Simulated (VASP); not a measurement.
# TeRu (P-6m2) in VASP: notebook

The runs below take TeRu through single point, with LDA+U, PBEsol+U.

Everything below comes from runs of VASP 6.6.1. Logs are shortened: lines on timing, memory, paths and dates and some standing lists are left out, and cuts for length are marked.

**1. Starting point**

It takes space group P-6m2 (No. 187, hexagonal). Conventional cell: a = 3.795 Å, b = 3.795 Å, c = 3.704 Å, α = 90.00°, β = 90.00°, γ = 120.00°. Ru (site symmetry -6m2) is surrounded by 6 Te at 2.87 Å. Te (site symmetry -6m2) is surrounded by 6 Ru at 2.87 Å.

The cell comes from a database or a generator and needn't be the stable form of this composition.

**2. Single point, LDA+U, non-collinear spin, random start, spin-orbit coupling**

Input file INCAR:

```
PREC = Accurate
ENCUT = 520
EDIFF = 1E-6
ISMEAR = 0
SIGMA = 0.05
LREAL = False
LASPH = True
NELM = 60
ALGO = Fast
ISIF = 2
LWAVE = False
LCHARG = False
MAGMOM = -0.109 0.662 0.471 0 0 0
LORBIT = 11
LSORBIT = True
GGA_COMPAT = False
LORBMOM = True
LMAXMIX = 4
LDAU = True
LDAUTYPE = 2
LDAUL = 2 -1
LDAUU = 2 0
LDAUJ = 0 0
LDAUPRINT = 1
GGA = CA
NBANDS = 32
```

Input file KPOINTS:

```
Automatic mesh
0
Gamma
  6 6 5
```

Input file POSCAR:

```
TeRu
1.0
    3.7950828900      0.0000000000      0.0000000000
   -1.8975414500      3.2866381900      0.0000000000
    0.0000000000      0.0000000000      3.7038128800
Ru Te
1 1
Direct
    0.0000000000      0.0000000000      0.0000000000
    0.6666666667      0.3333333333      0.5000000000
```

Potentials or basis: VASP PAW LDA potentials, release 64 (Ru_pv, Te).

Started as:

```
cat potpaw_LDA.64/Ru_pv/POTCAR potpaw_LDA.64/Te/POTCAR > POTCAR
mpirun -np 1 vasp_ncl > vasp.out
```

OUTCAR:

```text
PREC = Accurate
   ENCUT = 520
   EDIFF = 1E-6
   ISMEAR = 0
   LREAL = False
   LASPH = True
   NELM = 60
   ISIF = 2
   LORBIT = 11
   LSORBIT = True
   GGA = CA

 ion  position               nearest neighbor table
   1  0.000  0.000  0.000-   2 2.87   2 2.87   2 2.87   2 2.87   2 2.87   2 2.87
   2  0.667  0.333  0.500-   1 2.87   1 2.87   1 2.87   1 2.87   1 2.87   1 2.87

  LATTYP: Found a hexagonal cell.
 ALAT       =     3.7950828900
 C/A-ratio  =     0.9759504568

  Lattice vectors:

 A1 = (   3.7950828900,   0.0000000000,   0.0000000000)
 A2 = (  -1.8975414500,   3.2866381900,   0.0000000000)
 A3 = (   0.0000000000,   0.0000000000,   3.7038128800)

Analysis of symmetry for initial positions (statically):
=====================================================================
 Subroutine PRICEL returns:
 Original cell was already a primitive cell.

 Routine SETGRP: Setting up the symmetry group for a
 hexagonal supercell.

 Subroutine GETGRP returns: Found 12 space group operations
 (whereof 12 operations were pure point group operations)
 out of a pool of 24 trial point group operations.

The static configuration has the point symmetry D_3h.

Analysis of symmetry for dynamics (positions and initial velocities):
=====================================================================
 Subroutine PRICEL returns:
 Original cell was already a primitive cell.

 Routine SETGRP: Setting up the symmetry group for a
 hexagonal supercell.

 Subroutine GETGRP returns: Found 12 space group operations
 (whereof 12 operations were pure point group operations)
 out of a pool of 24 trial point group operations.

The dynamic configuration has the point symmetry D_3h.

Analysis of structural, dynamic, and magnetic symmetry:
=====================================================================
 Subroutine PRICEL returns:
 Original cell was already a primitive cell.

 Routine SETGRP: Setting up the symmetry group for a
 hexagonal supercell.

 Subroutine GETGRP returns: Found  1 space group operations
 (whereof  1 operations were pure point group operations)
 out of a pool of 24 trial point group operations.

The overall configuration has the point symmetry C_1 .

 Subroutine INISYM returns: Found  1 space group operations
 (whereof  1 operations are pure point group operations),
 and found     1 'primitive' translations

----------------------------------------------------------------------------------------

                                     Primitive cell

  volume of cell :      46.1979

  direct lattice vectors                    reciprocal lattice vectors
     3.795082890  0.000000000  0.000000000     0.263498856  0.152131136  0.000000000
    -1.897541450  3.286638190  0.000000000     0.000000000  0.304262271  0.000000000
     0.000000000  0.000000000  3.703812880     0.000000000  0.000000000  0.269992041

  length of vectors
     3.795082890  3.795082891  3.703812880     0.304262271  0.304262271  0.269992041

  position of ions in fractional coordinates (direct lattice)
     0.000000000  0.000000000  0.000000000
     0.666666667  0.333333333  0.500000000

  ion indices of the primitive-cell ions
   primitive index   ion index
                 1           1
                 2           2

----------------------------------------------------------------------------------------

 KPOINTS: Automatic mesh

Automatic generation of k-mesh.
 Grid dimensions read from file:
 generate k-points for:    6    6    5

 Generating k-lattice:

  Cartesian coordinates                     Fractional coordinates (reciprocal lattice)
     0.043916476  0.025355189  0.000000000     0.166666667  0.000000000  0.000000000
     0.000000000  0.050710379  0.000000000     0.000000000  0.166666667  0.000000000
     0.000000000  0.000000000  0.053998408     0.000000000  0.000000000  0.200000000

[... 156 lines left out ...]
  free energy    TOTEN  =       -11.04339219 eV

  energy without entropy =      -11.04189998  energy(sigma->0) =      -11.04264609

 E-fermi :   8.0524     XC(G=0): -11.1103

 val. band max:        7.9987470744   @ k =  -0.1667  -0.3333  -0.4000
 cond. band min:       8.0717766958   @ k =   0.1667  -0.3333   0.2000
 fundamental gap:      0.0730296213
 Fermi energy:         8.0524133798

 k-point     1 :       0.0000    0.0000    0.0000
  band No.  band energies     occupation
      1     -35.7603      1.00000
      2     -35.7599      1.00000
      3     -32.5209      1.00000
      4     -32.5208      1.00000
      5     -32.3731      1.00000
      6     -32.3724      1.00000
[... 829 lines left out ...]
     31      16.8395      0.00000
     32      16.9350      0.00000

 [... further k-points ...]

------------------------ aborting loop because EDIFF is reached ----------------------------------------

 total charge

# of ion       s       p       d       tot
------------------------------------------
    1        0.216   6.101   6.155  12.472
    2        1.365   1.842   0.086   3.293
--------------------------------------------------
tot          1.581   7.943   6.240  15.764

  FORCE on cell =-STRESS in cart. coord.  units (eV):
  Direction    XX          YY          ZZ          XY          YZ          ZX
  --------------------------------------------------------------------------------------
  -------------------------------------------------------------------------------------
  Total       -4.9443093     -4.9442929     -7.1319051     -0.0000010     -0.0000175      0.0000034
  in kB     -171.4723155   -171.4717474   -247.3397610     -0.0000361     -0.0006060      0.0001165
  external PRESSURE =    -196.7612746 kB  Pullay stress =       0.0000000 kB

 VOLUME and BASIS-vectors are now :
 -----------------------------------------------------------------------------
  energy-cutoff  :      520.00
  volume of cell :       46.20
      direct lattice vectors                 reciprocal lattice vectors
     3.795082890  0.000000000  0.000000000     0.263498856  0.152131136  0.000000000
    -1.897541450  3.286638190  0.000000000     0.000000000  0.304262271  0.000000000
     0.000000000  0.000000000  3.703812880     0.000000000  0.000000000  0.269992041

 POSITION                                       TOTAL-FORCE (eV/Angst)
 -----------------------------------------------------------------------------------
      0.00000      0.00000      0.00000         0.000000      0.000002     -0.000001
      1.89754      1.09555      1.85191        -0.000000     -0.000002      0.000001
 -----------------------------------------------------------------------------------
    total drift:                                0.000000      0.000002     -0.000001

  FREE ENERGIE OF THE ION-ELECTRON SYSTEM (eV)
  ---------------------------------------------------
  free  energy   TOTEN  =       -11.0433921922 eV

  energy  without entropy=      -11.0418999827  energy(sigma->0) =      -11.04264609

 orbital moment (x)

 # of ion     p       d       tot
 ----------------------------------------
  1         0.000  -0.000  -0.000
  2         0.000  -0.000   0.000
 ----------------------------------------
            0.000  -0.000  -0.000

 orbital moment (y)

 # of ion     p       d       tot
 ----------------------------------------
  1        -0.000   0.000   0.000
  2        -0.000   0.000  -0.000
 ----------------------------------------
           -0.000   0.000   0.000

 orbital moment (z)

 # of ion     p       d       tot
 ----------------------------------------
  1        -0.000   0.001   0.001
  2        -0.000   0.000  -0.000
 ----------------------------------------
           -0.000   0.001   0.001

 Spin-Orbit-Coupling matrix elements

 Ion:    1  E_soc:     -0.3319756
 l=   1
     0.0000000    -0.0381390    -0.0379692
    -0.0381390     0.0000000    -0.0381390
    -0.0379692    -0.0381390     0.0000000
 l=   2
     0.0000000    -0.0036789     0.0000000    -0.0036789    -0.0109699
    -0.0036789     0.0000000    -0.0118417    -0.0023712    -0.0036790
     0.0000000    -0.0118417     0.0000000    -0.0118420     0.0000000
    -0.0036789    -0.0023712    -0.0118420     0.0000000    -0.0036789
    -0.0109699    -0.0036790     0.0000000    -0.0036789     0.0000000
 l=   3
     0.0000000     0.0000000     0.0000000     0.0000000     0.0000000     0.0000000     0.0000000
     0.0000000     0.0000000     0.0000000     0.0000000     0.0000000     0.0000000     0.0000000
     0.0000000     0.0000000     0.0000000     0.0000000     0.0000000     0.0000000     0.0000000
     0.0000000     0.0000000     0.0000000     0.0000000     0.0000000     0.0000000     0.0000000
     0.0000000     0.0000000     0.0000000     0.0000000     0.0000000     0.0000000     0.0000000
     0.0000000     0.0000000     0.0000000     0.0000000     0.0000000     0.0000000     0.0000000
     0.0000000     0.0000000     0.0000000     0.0000000     0.0000000     0.0000000     0.0000000

 Ion:    2  E_soc:     -0.1956223
 l=   1
     0.0000000    -0.0313926    -0.0339962
    -0.0313926     0.0000000    -0.0313926
    -0.0339962    -0.0313926     0.0000000
 l=   2
     0.0000000    -0.0000703     0.0000000    -0.0000703    -0.0001919
    -0.0000703     0.0000000    -0.0002010    -0.0001548    -0.0000703
     0.0000000    -0.0002010     0.0000000    -0.0002010     0.0000000
    -0.0000703    -0.0001548    -0.0002010     0.0000000    -0.0000703
    -0.0001919    -0.0000703     0.0000000    -0.0000703     0.0000000
 l=   3
     0.0000000     0.0000000     0.0000000     0.0000000     0.0000000     0.0000000     0.0000000
     0.0000000     0.0000000     0.0000000     0.0000000     0.0000000     0.0000000     0.0000000
     0.0000000     0.0000000     0.0000000     0.0000000     0.0000000     0.0000000     0.0000000
     0.0000000     0.0000000     0.0000000     0.0000000     0.0000000     0.0000000     0.0000000
     0.0000000     0.0000000     0.0000000     0.0000000     0.0000000     0.0000000     0.0000000
     0.0000000     0.0000000     0.0000000     0.0000000     0.0000000     0.0000000     0.0000000
     0.0000000     0.0000000     0.0000000     0.0000000     0.0000000     0.0000000     0.0000000

 total charge

# of ion       s       p       d       tot
------------------------------------------
    1        0.216   6.101   6.155  12.472
    2        1.365   1.842   0.086   3.293
--------------------------------------------------
tot          1.581   7.943   6.240  15.764

 magnetization (x)

# of ion       s       p       d       tot
------------------------------------------
    1       -0.000   0.000   0.000   0.000
    2        0.000  -0.000  -0.000  -0.000
--------------------------------------------------
tot         -0.000  -0.000   0.000   0.000

 magnetization (y)

# of ion       s       p       d       tot
------------------------------------------
    1        0.000  -0.000  -0.000  -0.000
    2       -0.000   0.000   0.000   0.000
--------------------------------------------------
tot          0.000   0.000  -0.000  -0.000

 magnetization (z)

# of ion       s       p       d       tot
------------------------------------------
    1        0.000   0.000   0.001   0.001
    2       -0.000  -0.000  -0.000  -0.000
--------------------------------------------------
tot          0.000  -0.000   0.001   0.000
```

Wall time 8.7 min (1 thread of Intel Xeon Platinum 8488C (Sapphire Rapids), shared host); peak memory 0.48 GiB.

What came out:

```yaml
Free_energy: -11.0434 eV
Pressure: -19.7 GPa
Net_moment: 0.00 μB per cell
Valence_electrons_inside_the_program's_atomic_spheres: Ru 12.47; Te 3.29
```

Stress tensor (GPa, compression positive):
```
-17.15   0.00   0.00
  0.00 -17.15   0.00
  0.00   0.00 -24.73
```

Moments on the atoms (μB; x, y, z):
```
Ru  0.00 0.00 0.00
Te  0.00 0.00 0.00
```

Caveat: the U is typed as a test and isn't derived for this compound. The state reached can hang on the start; a lower one may exist.

**3. Single point, PBEsol+U, collinear spin, ferromagnetic start**

Input file INCAR:

```
PREC = Accurate ; ENCUT = 520
EDIFF = 1E-6 ; ISMEAR = 0
SIGMA = 0.05 ; LREAL = False
LASPH = True ; NELM = 80
ALGO = Normal ; ISIF = 2
LWAVE = False ; LCHARG = True
ISPIN = 2 ; MAGMOM = 1 0
LORBIT = 11 ; LMAXMIX = 4
LDAU = True ; LDAUTYPE = 2
LDAUL = 2 -1 ; LDAUU = 4 0
LDAUJ = 0 0 ; LDAUPRINT = 1
GGA = PS ; LELF = True
LVHAR = True ; NBANDS = 21
```

KPOINTS is that of step 2.

POSCAR is that of step 2.

Potentials or basis: VASP PAW PBE potentials, release 64 (Ru_pv, Te).

Started as:

```
cat potpaw_PBE.64/Ru_pv/POTCAR potpaw_PBE.64/Te/POTCAR > POTCAR
mpirun -np 1 vasp_std > vasp.out
```

Run time: 28 s. Hardware: 1 thread of Intel Xeon Platinum 8488C (Sapphire Rapids), shared host; peak memory 0.18 GiB.

The run converged. Its results:

- Free energy: -8.2039 eV
- Pressure: -9.5 GPa
- Band gap on the k mesh: none (metal or under the smearing width)
- Net moment: 2.32 μB per cell
- Site moments: Ru +2.23; Te +0.04 μB
- Valence electrons inside the program's atomic spheres: Ru 12.40; Te 3.32

Stress tensor (GPa, compression positive):
```
 -8.06   0.00   0.00
  0.00  -8.06   0.00
  0.00   0.00 -12.43
```

Levels at points of the mesh, in eV from the Fermi level:
Spin up:
| k point | band 8 | band 9 | band 10 | band 11 | band 12 | band 13 | band 14 | band 15 |
| --- | --- | --- | --- | --- | --- | --- | --- | --- |
| (0.00, 0.00, 0.00) | -3.13 | -3.13 | -1.60 | 0.99 | 0.99 | 2.28 | 5.71 | 6.60 |
| (0.50, 0.00, 0.00) | -3.24 | -2.98 | -2.35 | -1.59 | 1.56 | 3.42 | 5.70 | 7.49 |
Spin down:
```
           k point  band 5  band 6  band 7  band 8  band 9  band 10  band 11  band 12  band 13  band 14
(0.00, 0.00, 0.00)   -2.58   -2.58   -1.54   -1.43   -0.32    -0.32     1.96     1.96     2.75     6.35
(0.50, 0.00, 0.00)   -6.17   -2.82   -2.05   -1.68   -0.49     0.24     0.97     2.63     3.89     6.01
```

Eigenvalues of the final occupation matrices:
```csv
site,spin,trace,eigenvalues
site 1 d,1,4.14,0.79 0.79 0.84 0.84 0.88
site 1 d,2,1.96,0.16 0.40 0.40 0.50 0.50
```

Caveat: the PAW data sets were made with another functional, which shifts forces and pressure a little; the U is typed as a test and isn't derived for this compound.

(Part 1 of 2 ends here.)
